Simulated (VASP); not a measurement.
Input of a VASP 6.6.1 run:

The input INCAR:

```
SYSTEM = SnGeTe3
PREC = Normal ; ENCUT = 520
EDIFF = 1E-4 ; ISMEAR = 0
SIGMA = 0.15 ; LREAL = Auto
LASPH = .TRUE. ; NELM = 60
ALGO = Fast ; ISIF = 3
LWAVE = .FALSE. ; LCHARG = .FALSE.
GGA = PE ; IBRION = 2
NSW = 24 ; EDIFFG = -0.08
```

File KPOINTS:

```
regular mesh
0
G
  3 3 3
  0 0 0
```

File POSCAR:

```
SnGeTe3
1.0
    3.5550000000      2.0524802100      6.5666666700
   -3.5550000000      2.0524802100      6.5666666700
    0.0000000000     -4.1049604100      6.5666666700
Sn Ge Te
2 2 6
Direct
    0.6450000000      0.6450000000      0.6450000000
    0.3550000000      0.3550000000      0.3550000000
    0.8540000000      0.8540000000      0.8540000000
    0.1460000000      0.1460000000      0.1460000000
    0.9510000000      0.5620000000      0.2220000000
    0.2220000000      0.9510000000      0.5620000000
    0.5620000000      0.2220000000      0.9510000000
    0.0490000000      0.4380000000      0.7780000000
    0.7780000000      0.0490000000      0.4380000000
    0.4380000000      0.7780000000      0.0490000000
```

Potentials or basis: VASP PAW PBE potentials, release 64 (Sn_d, Ge_d, Te).

Command:

```console
$ cat potpaw_PBE.64/Sn_d/POTCAR potpaw_PBE.64/Ge_d/POTCAR potpaw_PBE.64/Te/POTCAR > POTCAR
$ mpirun -np 1 vasp_std > vasp.out
```

Estimate the relaxed cell.

a = 7.946 Å, b = 7.946 Å, c = 7.946 Å, α = 57.03°, β = 57.03°, γ = 57.03°.

What does it give for the band gap on the k mesh?

None (metal or under the smearing width).

Estimate the space group after relaxing (to 0.05 Å).

R-3 (No. 148).

Forces in eV/Å, atoms in the order of the input:
```
Sn   0.000  0.000  0.074
Sn   0.000  0.000 -0.074
Ge   0.000  0.000 -0.054
Ge   0.000  0.000  0.054
Te  -0.039 -0.014 -0.068
Te   0.032 -0.027 -0.068
Te   0.008  0.041 -0.068
Te   0.039  0.014  0.068
Te  -0.032  0.027  0.068
Te  -0.008 -0.041  0.068
```

Caveat: the relaxation stopped at a loose force limit of 0.08 eV/Å, so its end isn't a converged minimum. The run has no spin-orbit coupling, so splittings on Te are missing.

The PBE cell relaxation behind this (10 atoms in its input) took 18 min of wall time on one MPI rank of Intel Xeon Platinum 8375C (Ice Lake). The host was shared with other jobs, which can slow a run.
